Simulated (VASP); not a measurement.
All values below come from PBE GGA, VASP's PBE PAW potentials (set 64) (plane waves; VASP 6.6.1).

The input files of a VASP run:

File KPOINTS:
```
Automatic mesh
0
Gamma
9 9 9
0 0 0
```

POSCAR:
```
NiSi2
1.0
  0.0000000000   2.7730300000   2.7697730000
  2.7641380000   0.0000000000   2.7697730000
  2.7641380000   2.7730300000   0.0000000000
Si Ni
2 1
Cart
  1.3820690000   1.3865150000   1.3848865000
  4.1462070000   4.1595450000   4.1546595000
  0.0401850382   0.0000000000  -0.0000000000
```

**INCAR**
```
# general
SYSTEM  = NiSi2
PREC    = Accurate
ENCUT   = 400   # plane-wave cut-off (eV)
LREAL   = F   # projection in real space or not
LASPH   = T   # aspherical one-centre terms

# electronic loop
EDIFF   = 1E-6   # SCF stop (eV)
NELM    = 100   # most electronic steps
ALGO    = Normal
LMAXMIX = 4

# smearing
ISMEAR  = 1
SIGMA   = 0.1

# functional
GGA     = PE   # PBE

# ions
ISIF    = 2   # forces and stress, cell fixed

# output
LWAVE   = F
LCHARG  = F
```

POTCAR, in this order: Si Ni (PBE.64 set). Program: vasp_std.

Problem. What does the run give for the energy per atom (σ→0), pressure, largest force, band gap (on the k-mesh)?

Solution. 
```json
{
 "energy per atom (σ→0)": "-5.777 eV/atom",
 "band gap (on the k-mesh)": "none (metal, semimetal or under 0.01 eV)",
 "pressure": "-63.5 kbar",
 "largest_force": "0.306 eV/Å"
}
```

**OSZICAR**
```
...
DAV:   8    -0.173584271122E+02    0.15374E+00   -0.24785E+00  4696   0.276E+01    0.225E+00
DAV:   9    -0.173299159060E+02    0.28511E-01   -0.23248E-01  4138   0.801E+00    0.518E-01
DAV:  10    -0.173297178368E+02    0.19807E-03   -0.43830E-03  4346   0.740E-01    0.316E-01
DAV:  11    -0.173297394751E+02   -0.21638E-04   -0.85719E-04  3950   0.374E-01    0.334E-02
DAV:  12    -0.173297713255E+02   -0.31850E-04   -0.53328E-05  4103   0.840E-02    0.240E-02
DAV:  13    -0.173297747557E+02   -0.34302E-05   -0.38831E-05  3844   0.121E-01    0.114E-02
DAV:  14    -0.173297751707E+02   -0.41494E-06   -0.19323E-06  3281   0.211E-02
   1 F= -.17329775E+02 E0= -.17330020E+02  d E =0.734025E-03
```

The compound is NiSi2 in the fluorite structure. The cell was not relaxed at this level, atoms are displaced from their ideal sites. The run is not spin-polarised, so no magnetic state was tried.
